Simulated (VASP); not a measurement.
Consider the following.

```yaml
crystal:
  lattice:
    - [4.05666, 0.00000, 0.00000]
    - [0.00000, 4.05666, 0.00000]
    - [0.00000, 0.00000, 5.45208]
  atoms:
    - { symbol: Pb, position: [0.50000, 0.00000, 0.78147] }
    - { symbol: Pb, position: [0.98767, 0.50000, 0.21853] }
    - { symbol: O, position: [0.50000, 0.50000, 0.00000] }
    - { symbol: O, position: [0.00000, 0.00000, 0.00000] }
```

Method: PBE GGA, VASP's PBE PAW potentials (set 64) (plane waves; VASP). Numerical set-up: 600 eV cut-off, 6×6×4 Γ-centred mesh, Gaussian smearing of 0.050 eV, potentials Pb_d O.

Without a dispersion term in the relaxation, distances and binding between the weakly bound layers, chains or molecules are unreliable, and so is what depends on them. Unless said otherwise, spin-orbit coupling is left out, though it shifts the bands of the heavy elements here.

Q: Predict the energy per atom (σ→0), largest force, band gap (on the k-mesh) with the smallest direct gap where there is one.

A: 
| Quantity | Value |
|---|---|
| band gap (on the k-mesh) | 1.68 eV |
| smallest direct gap (on the k-mesh) | 1.98 eV |
| energy per atom (σ→0) | -5.379 eV/atom |
| largest force | 0.202 eV/Å |

Only differences to runs with the same potentials and settings are physical.

The compound is PbO in the litharge structure. This cell was strained or had an atom moved on purpose.
